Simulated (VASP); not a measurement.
# CuPt under strain, part 3 of 4

How does the pressure of CuPt answer to a change of volume? The bands are shown for each cell. All runs use LDA. Left out of this account: 1 further run (fields: a reference on another mesh). The start is a computed cell from the Materials Project.

VASP 6.6.1; LDA; plane waves and PAW (Cu, Pt).

Still holding for the runs below: This run has no spin polarisation. Its electron count is odd, so without a moment it is a metal by construction. Spin-orbit coupling is off here; with elements this heavy it splits and shifts levels by tenths of an eV or more.

So far, pressure (GPa): step 2 (bands, cell as listed) -9.09; step 3 (cell volume +4.0 %) -16.4; step 4 (cell volume +8.0 %) -21.5; step 5 (bands, sheared, principal strains -3.7, -0.3, +4.2 %) -8.52.

### Step 6. Bands, volume times 0.96

The cell is compressed evenly, with fractional positions held.

Input file INCAR:

```
SYSTEM = CuPt
PREC = Accurate
ENCUT = 400
EDIFF = 1E-06
NELM = 100
ISMEAR = -1
SIGMA = 0.05
LREAL = .FALSE.
ALGO = Normal
GGA = CA
NBANDS = 22
LASPH = .TRUE.
LORBIT = 11
LWAVE = .FALSE.
LCHARG = .FALSE.
KPAR = 2
```

Input file POSCAR:

```
CuPt
1.0
    1.3438852951      2.3276776106      0.0000000000
   -1.3438852951      2.3276776106      0.0000000000
    0.0000000000     -1.5517850737      4.1870904581
Cu Pt
1 1
Direct
    0.0000000000      0.0000000000      0.0000000000
    0.5000000000      0.5000000000      0.5000000000
```

Input file KPOINTS:

```
Automatic mesh
0
Gamma
16 16 16
0 0 0
```

Input file KPOINTS_OPT:

```
Line mode
16
Line-mode
Reciprocal
  0.00000000   0.00000000   0.00000000 GAMMA
  0.00000000   0.50000000   0.00000000 L

  0.00000000   0.50000000   0.00000000 L
 -0.37911770   0.31044115   0.18955885 B1

 -0.31044115   0.31044115   0.50000000 B
  0.00000000   0.00000000   0.50000000 Z

  0.00000000   0.00000000   0.50000000 Z
  0.00000000   0.00000000   0.00000000 GAMMA

  0.00000000   0.00000000   0.00000000 GAMMA
 -0.34477942   0.34477942   0.00000000 X

 -0.34477942   0.31044115   0.34477942 Q
 -0.50000000   0.00000000   0.50000000 F

 -0.50000000   0.00000000   0.50000000 F
 -0.46566173   0.00000000   0.65522058 P1

 -0.46566173   0.00000000   0.65522058 P1
  0.00000000   0.00000000   0.50000000 Z

  0.00000000   0.50000000   0.00000000 L
  0.00000000   0.46566173   0.34477942 P
```

PAW data sets: Cu and Pt (LDA family, release 64).

Command:

```console
$ mpirun -np 2 vasp_std
```

Output:

```text
[... set-up lines as in an earlier step ...]
 entering main loop
       N       E                     dE             d eps       ncg     rms          rms(c)
DAV:   1     0.982362405606E+02    0.98236E+02   -0.84321E+03 21764   0.113E+03
DAV:   2    -0.882950279057E+01   -0.10707E+03   -0.98380E+02 19782   0.233E+02
DAV:   3    -0.137754333092E+02   -0.49459E+01   -0.48139E+01 21830   0.519E+01
DAV:   4    -0.138547649719E+02   -0.79332E-01   -0.79275E-01 21956   0.557E+00
DAV:   5    -0.138574516938E+02   -0.26867E-02   -0.26866E-02 26364   0.109E+00    0.163E+01
DAV:   6    -0.137163421333E+02    0.14111E+00   -0.10329E+01 21622   0.960E+01    0.818E+00
DAV:   7    -0.126052643269E+02    0.11111E+01   -0.38749E+00 24962   0.770E+01    0.621E+00
DAV:   8    -0.125266566822E+02    0.78608E-01   -0.21691E-01 28022   0.951E+00    0.243E+00
DAV:   9    -0.125164662364E+02    0.10190E-01   -0.13678E-02 29358   0.258E+00    0.451E-01
DAV:  10    -0.125161285239E+02    0.33771E-03   -0.21560E-03 28920   0.141E+00    0.176E-01
DAV:  11    -0.125159888268E+02    0.13970E-03   -0.32230E-04 28576   0.559E-01    0.961E-03
DAV:  12    -0.125159889905E+02   -0.16367E-06   -0.13557E-05 29550   0.692E-02    0.484E-03
DAV:  13    -0.125159886253E+02    0.36522E-06   -0.17784E-06 16228   0.439E-02
   1 F= -.12515989E+02 E0= -.12511372E+02  d E =-.923351E-02
 Start KPOINTS_OPT (optional k-point list driver)
k-point batch [1-144\144]
       N       E                     dE             ncg
DAV:   1     0.411581853497E+05   -0.54194E+05     7480
DAV:   2     0.263186536429E+05   -0.14840E+05     6804
DAV:   3     0.255912236827E+05   -0.72743E+03     7514
DAV:   4     0.255788041877E+05   -0.12419E+02     7708
DAV:   5     0.255783791548E+05   -0.42503E+00     9010
DAV:   6     0.255783686149E+05   -0.10540E-01     8220
DAV:   7     0.255783683975E+05   -0.21744E-03     7936
DAV:   8     0.255783683939E+05   -0.35561E-05     5472
DAV:   9     0.255783683934E+05   -0.48442E-06     5046
```

Run time: 1.9 min. Hardware: 2 MPI ranks of Intel Xeon Platinum 8488C (Sapphire Rapids), shared host; peak memory 0.66 GiB; 3.8 min of CPU time.

From OUTCAR (step 6):

```text
   ENCUT  =  400.0 eV  29.40 Ry    5.42 a.u.   4.38  4.38  7.28*2*pi/ulx,y,z

   NELECT =      21.0000    total number of electrons

 E-fermi :   9.7099

 k-point     1 :       0.0000    0.0000    0.0000
  band No.  band energies     occupation
    ...
      8       7.8959      2.00000
      9       7.8959      2.00000
     10       9.4293      1.99271
     11       9.4293      1.99271
     12       9.5849      1.84824
     13      15.9614      0.00000
     14      25.1134      0.00000
     15      28.4501      0.00000
     16      28.5960      0.00000
     17      28.5960      0.00000
    ...

  Total        0.0060331      0.0060331     -0.0080862      0.0000000     -0.0000000      0.0000000
  in kB        0.3689951      0.3689951     -0.4945688      0.0000000     -0.0000000      0.0000000
  external PRESSURE =       0.0811405 kB  Pullay stress =       0.0000000 kB

 POSITION                                       TOTAL-FORCE (eV/Angst)
 -----------------------------------------------------------------------------------
      0.00000      0.00000      0.00000         0.000000     -0.000000      0.000000
      0.00000      1.55179      2.09355        -0.000000      0.000000      0.000000
 -----------------------------------------------------------------------------------
    total drift:                                0.000000     -0.000000     -0.000000

  FREE ENERGIE OF THE ION-ELECTRON SYSTEM (eV)
  ---------------------------------------------------
  free  energy   TOTEN  =       -12.5159886253 eV

  energy  without entropy=      -12.5067551182  energy(sigma->0) =      -12.51137187

[... 3 parts as in an earlier step ...]

[... 13 further parts left out ...]
```

Numbers from this step:

* SCF cycles: 13
* irreducible k-points: 417
* symmetry operations: 12
* free energy (TOTEN): -12.52 eV
* energy at zero smearing: -12.51 eV
* Fermi energy: 9.710 eV
* pressure: 0.008114 GPa

Electronic bands along the path, in eV, zero at the Fermi level; # counts the bands kept:

| point | #7 | #8 | #9 | #10 | #11 | #12 | #13 | #14 |
| --- | --- | --- | --- | --- | --- | --- | --- | --- |
| Γ | -2.73 | -1.81 | -1.81 | -0.28 | -0.28 | -0.12 | 6.25 | 15.40 |
| 0.53 of the way | -2.63 | -2.27 | -1.82 | -1.20 | -0.92 | 4.12 | 7.69 | 10.44 |
| L | -2.25 | -1.95 | -1.47 | 0.62 | 1.01 | 3.62 | 6.64 | 9.15 |
| 0.53 of the way | -1.98 | -1.75 | -1.15 | -1.07 | 3.01 | 3.63 | 8.16 | 9.37 |
| B1 | -1.97 | -1.85 | -1.24 | -0.52 | 3.85 | 4.48 | 6.14 | 6.16 |
| jump to B | -1.97 | -1.85 | -1.24 | -0.52 | 3.85 | 4.48 | 6.14 | 6.16 |
| 0.53 of the way | -2.17 | -1.93 | -1.88 | -1.49 | -0.50 | -0.02 | 11.84 | 12.64 |
| Z | -2.54 | -2.54 | -2.01 | -2.01 | -1.02 | -1.02 | 12.77 | 15.88 |
| 0.47 of the way | -2.73 | -2.27 | -1.94 | -1.94 | -0.64 | -0.64 | 9.46 | 15.65 |
| Γ | -2.73 | -1.81 | -1.81 | -0.28 | -0.28 | -0.12 | 6.25 | 15.40 |
| 0.47 of the way | -2.37 | -2.16 | -2.15 | -0.93 | -0.55 | 5.34 | 6.61 | 11.69 |
| X | -2.01 | -1.75 | -1.30 | -0.61 | 3.96 | 4.24 | 5.87 | 7.79 |
| jump to Q | -2.01 | -1.75 | -1.30 | -0.61 | 3.96 | 4.24 | 5.87 | 7.79 |
| 0.47 of the way | -1.81 | -1.18 | -1.18 | -0.27 | 1.74 | 4.55 | 5.31 | 8.03 |
| F | -1.12 | -0.72 | -0.43 | -0.12 | 0.65 | 1.87 | 5.51 | 8.94 |
| 0.47 of the way | -1.46 | -0.75 | -0.49 | 0.23 | 0.63 | 1.70 | 5.48 | 9.26 |
| P1 | -1.49 | -1.07 | -0.71 | 0.56 | 0.79 | 1.50 | 5.37 | 10.24 |
| 0.47 of the way | -2.56 | -2.05 | -1.83 | -1.37 | -0.81 | 0.02 | 10.83 | 14.76 |
| Z | -2.54 | -2.54 | -2.01 | -2.01 | -1.02 | -1.02 | 12.77 | 15.88 |
| jump to L | -2.25 | -1.95 | -1.47 | 0.62 | 1.01 | 3.62 | 6.64 | 9.15 |
| 0.47 of the way | -2.30 | -1.47 | -1.39 | 0.61 | 0.98 | 3.09 | 5.81 | 10.27 |
| P | -1.49 | -1.07 | -0.71 | 0.56 | 0.79 | 1.50 | 5.37 | 10.24 |

Of the projections kept (Cu, Pt), the largest for each band there; the rest of the weight can lie on other orbitals:

| point | #7 | #8 | #9 | #10 | #11 | #12 | #13 | #14 |
| --- | --- | --- | --- | --- | --- | --- | --- | --- |
| Γ | Cu 0.82 | Cu 0.78 | Cu 0.78 | Pt 0.72 | Pt 0.72 | Pt 0.61 | Pt 0.59 | Cu 1.00 |
| L | Cu 0.99 | Pt 0.98 | Cu 1.00 | Pt 1.00 | Cu 0.66 | Pt 0.78 | Pt 0.55 | Pt 0.73 |
| B1 | Cu 0.80 | Cu 0.68 | Cu 0.84 | Pt 0.55 | Cu 0.68 | Pt 0.65 | Pt 0.80 | Cu 0.57 |
| B | Cu 0.80 | Cu 0.68 | Cu 0.84 | Pt 0.55 | Cu 0.68 | Pt 0.65 | Pt 0.80 | Cu 0.57 |
| Z | Cu 1.00 | Cu 1.00 | Cu 1.00 | Cu 1.00 | Pt 1.00 | Pt 1.00 | Cu 0.51 | Cu 0.99 |
| Γ | Cu 0.82 | Cu 0.78 | Cu 0.78 | Pt 0.72 | Pt 0.72 | Pt 0.61 | Pt 0.59 | Cu 1.00 |

 The pressure is 0.01 GPa.

For the pressure, step 2 gave -9.09 GPa; this run, with cell volume -4.0 %, gives 0.00811 GPa.

### Step 7. Bands, volume times 0.92

The cell is scaled evenly once more. A prediction first. A parabola through the 4 pressures of evenly scaled cells so far, P = -9.16 -202.9 t +543 t² GPa with t = ln(V/V₁) and V₁ the volume at scale 1, gives 11.54 GPa at t = -0.0834.

INCAR is that of step 6.

Input file POSCAR:

```
CuPt
1.0
    1.3249548116      2.2948890513      0.0000000000
   -1.3249548116      2.2948890513      0.0000000000
    0.0000000000     -1.5299260342      4.1281094967
Cu Pt
1 1
Direct
    0.0000000000      0.0000000000      0.0000000000
    0.5000000000      0.5000000000      0.5000000000
```

KPOINTS is that of step 6.

KPOINTS_OPT is that of step 6.

Command:

```console
$ mpirun -np 2 vasp_std
```

Output:

```text
[... set-up lines as in an earlier step ...]
 entering main loop
       N       E                     dE             d eps       ncg     rms          rms(c)
DAV:   1     0.982105172855E+02    0.98211E+02   -0.83912E+03 21754   0.114E+03
DAV:   2    -0.894977352948E+01   -0.10716E+03   -0.98618E+02 19718   0.235E+02
DAV:   3    -0.137368120177E+02   -0.47870E+01   -0.46580E+01 21866   0.517E+01
DAV:   4    -0.138133767025E+02   -0.76565E-01   -0.76515E-01 22092   0.550E+00
DAV:   5    -0.138158791155E+02   -0.25024E-02   -0.25023E-02 26322   0.106E+00    0.178E+01
DAV:   6    -0.135851166528E+02    0.23076E+00   -0.94853E+00 21688   0.941E+01    0.835E+00
DAV:   7    -0.125991346441E+02    0.98598E+00   -0.39652E+00 25056   0.791E+01    0.713E+00
DAV:   8    -0.124854955441E+02    0.11364E+00   -0.27717E-01 28090   0.124E+01    0.251E+00
DAV:   9    -0.124756001563E+02    0.98954E-02   -0.17270E-02 29098   0.260E+00    0.461E-01
DAV:  10    -0.124752541033E+02    0.34605E-03   -0.24516E-03 28398   0.153E+00    0.199E-01
DAV:  11    -0.124750899906E+02    0.16411E-03   -0.37808E-04 28818   0.612E-01    0.131E-02
DAV:  12    -0.124750893835E+02    0.60710E-06   -0.17181E-05 29654   0.978E-02    0.590E-03
DAV:  13    -0.124750888605E+02    0.52294E-06   -0.24220E-06 18024   0.503E-02
   1 F= -.12475089E+02 E0= -.12470525E+02  d E =-.912819E-02
 Start KPOINTS_OPT (optional k-point list driver)
k-point batch [1-144\144]
       N       E                     dE             ncg
DAV:   1     0.434561306945E+05   -0.55017E+05     7452
DAV:   2     0.282934065653E+05   -0.15163E+05     6762
DAV:   3     0.275458205770E+05   -0.74759E+03     7632
DAV:   4     0.275335609335E+05   -0.12260E+02     7772
DAV:   5     0.275331615602E+05   -0.39937E+00     8974
DAV:   6     0.275331513139E+05   -0.10246E-01     8288
DAV:   7     0.275331511286E+05   -0.18531E-03     7894
DAV:   8     0.275331511232E+05   -0.53485E-05     5622
DAV:   9     0.275331511227E+05   -0.47209E-06     5118
```

The job ended after 83 s (2 MPI ranks; peak memory 0.65 GiB).

Parts of OUTCAR (step 7):

```text
   ENCUT  =  400.0 eV  29.40 Ry    5.42 a.u.   4.32  4.32  7.18*2*pi/ulx,y,z

   NELECT =      21.0000    total number of electrons

 E-fermi :  10.4483

 k-point     1 :       0.0000    0.0000    0.0000
  band No.  band energies     occupation
    ...
      8       8.5202      2.00000
      9       8.5202      2.00000
     10      10.1644      1.99318
     11      10.1644      1.99318
     12      10.1854      1.98966
     13      17.0167      0.00000
     14      25.7849      0.00000
     15      29.2867      0.00000
     16      29.7103      0.00000
     17      29.7103      0.00000
    ...

  Total        1.8920316      1.8920316      1.7590677      0.0000000      0.0000000      0.0000000
  in kB      120.7521856    120.7521856    112.2662407      0.0000000      0.0000000      0.0000000
  external PRESSURE =     117.9235373 kB  Pullay stress =       0.0000000 kB

 POSITION                                       TOTAL-FORCE (eV/Angst)
 -----------------------------------------------------------------------------------
      0.00000      0.00000      0.00000        -0.000000      0.000000      0.000000
      0.00000      1.52993      2.06405         0.000000     -0.000000      0.000000
 -----------------------------------------------------------------------------------
    total drift:                                0.000000     -0.000000     -0.000000

  FREE ENERGIE OF THE ION-ELECTRON SYSTEM (eV)
  ---------------------------------------------------
  free  energy   TOTEN  =       -12.4750888605 eV

  energy  without entropy=      -12.4659606699  energy(sigma->0) =      -12.47052477

[... 3 parts as in an earlier step ...]

[... 13 further parts left out ...]
```

Numbers from this step:

- free energy (TOTEN): -12.48 eV
- energy at zero smearing: -12.47 eV
- Fermi energy: 10.45 eV
- pressure: 11.79 GPa

Electronic bands along the path, in eV, zero at the Fermi level; # counts the bands kept:

| point | #7 | #8 | #9 | #10 | #11 | #12 | #13 | #14 |
| --- | --- | --- | --- | --- | --- | --- | --- | --- |
| Γ | -2.91 | -1.93 | -1.93 | -0.28 | -0.28 | -0.26 | 6.57 | 15.34 |
| 0.53 of the way | -2.81 | -2.42 | -1.94 | -1.27 | -0.98 | 4.25 | 7.97 | 10.72 |
| L | -2.40 | -2.08 | -1.55 | 0.69 | 1.03 | 3.78 | 6.79 | 9.50 |
| 0.53 of the way | -2.12 | -1.87 | -1.21 | -1.13 | 3.12 | 3.77 | 8.38 | 9.68 |
| B1 | -2.10 | -1.97 | -1.32 | -0.54 | 3.88 | 4.60 | 6.38 | 6.42 |
| jump to B | -2.10 | -1.97 | -1.32 | -0.54 | 3.88 | 4.60 | 6.38 | 6.42 |
| 0.47 of the way | -2.32 | -2.01 | -1.87 | -0.90 | -0.33 | 0.20 | 11.00 | 11.89 |
| Z | -2.70 | -2.70 | -2.15 | -2.15 | -1.08 | -1.08 | 12.98 | 15.84 |
| 0.47 of the way | -2.91 | -2.44 | -2.07 | -2.07 | -0.67 | -0.67 | 9.76 | 15.60 |
| Γ | -2.91 | -1.93 | -1.93 | -0.28 | -0.28 | -0.26 | 6.57 | 15.34 |
| 0.47 of the way | -2.53 | -2.30 | -2.29 | -0.98 | -0.58 | 5.48 | 6.88 | 12.02 |
| X | -2.14 | -1.87 | -1.38 | -0.65 | 4.01 | 4.37 | 6.12 | 8.06 |
| jump to Q | -2.14 | -1.87 | -1.38 | -0.65 | 4.01 | 4.37 | 6.12 | 8.06 |
| 0.47 of the way | -1.94 | -1.26 | -1.25 | -0.27 | 1.73 | 4.70 | 5.57 | 8.30 |
| F | -1.18 | -0.89 | -0.44 | -0.11 | 0.72 | 1.81 | 5.81 | 9.36 |
| 0.47 of the way | -1.56 | -0.83 | -0.51 | 0.20 | 0.70 | 1.65 | 5.78 | 9.68 |
| P1 | -1.57 | -1.15 | -0.74 | 0.62 | 0.76 | 1.50 | 5.66 | 10.63 |
| 0.47 of the way | -2.74 | -2.18 | -1.96 | -1.46 | -0.85 | 0.02 | 11.10 | 15.01 |
| Z | -2.70 | -2.70 | -2.15 | -2.15 | -1.08 | -1.08 | 12.98 | 15.84 |
| jump to L | -2.40 | -2.08 | -1.55 | 0.69 | 1.03 | 3.78 | 6.79 | 9.50 |
| 0.47 of the way | -2.46 | -1.56 | -1.48 | 0.67 | 0.99 | 3.19 | 6.04 | 10.59 |
| P | -1.57 | -1.15 | -0.74 | 0.62 | 0.76 | 1.50 | 5.66 | 10.63 |

Of the projections kept (Cu, Pt), the largest for each band there; the rest of the weight can lie on other orbitals:

```csv
point,#7,#8,#9,#10,#11,#12,#13,#14
Γ,Cu 0.82,Cu 0.78,Cu 0.78,Pt 0.72,Pt 0.72,Pt 0.61,Pt 0.59,Cu 1.00
L,Cu 0.99,Pt 0.98,Cu 1.00,Pt 1.00,Cu 0.64,Pt 0.77,Pt 0.55,Pt 0.73
B1,Cu 0.80,Cu 0.68,Cu 0.84,Pt 0.55,Cu 0.69,Pt 0.63,Pt 0.80,Cu 0.57
B,Cu 0.80,Cu 0.68,Cu 0.84,Pt 0.55,Cu 0.69,Pt 0.63,Pt 0.80,Cu 0.57
Z,Cu 1.00,Cu 1.00,Cu 1.00,Cu 1.00,Pt 1.00,Pt 1.00,Cu 0.52,Cu 0.99
Γ,Cu 0.82,Cu 0.78,Cu 0.78,Pt 0.72,Pt 0.72,Pt 0.61,Pt 0.59,Cu 1.00
```

 The pressure is 11.79 GPa. The parabola predicted 11.54 GPa, -0.26 GPa off.

(Part 3 of 4 ends here.)

[Lines on the potential files, build, host, timing and source positions are cut from VASP's logs without a mark.]

[Logs are printed without paths, hosts, clocks, repeated set-up lines and the standing remarks that a program may print on its own settings, such as how far it seeks lower states.]

[Hosts, paths, dates, database ids (printed as entryN), source tags and the programs' standing remarks are cut or masked in the printed files.]

[A measured line is paired with the nearest computed mode of its activity, which favours agreement.]

[In band tables of VASP the shares of atoms and orbitals are scaled to a sum of 1 inside the atoms' spheres.]
